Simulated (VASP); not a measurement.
Energy against volume of Mg$_{2}$Si (antifluorite). Method: optB86b-vdW, VASP's PBE PAW potentials (set 64) (plane waves; VASP 6.6.1). Settings: 520 eV cut-off, 6×6×6 Γ-centred mesh, Gaussian smearing of 0.050 eV, potentials Mg Si.

| V (Å³/atom) | E (eV/atom) |
|---|---|
| 19.935 | -1.65687 |
| 20.572 | -1.66808 |
| 21.208 | -1.67147 |
| 21.844 | -1.66817 |

### Question
Fit these four points and predict the energy of the run at 22.480 Å³/atom.

### Answer
A cubic in V^(−2/3), the third-order Birch-Murnaghan form, passes through the four points with V0 = 21.20 Å³/atom and B0 = 56 GPa, and gives -1.6591 eV/atom there. The run gave -1.6591 eV/atom, -0.0 meV/atom from the fit; all five points give B0 = 56 GPa.

The compound is Mg2Si in the antifluorite structure. It was relaxed first.
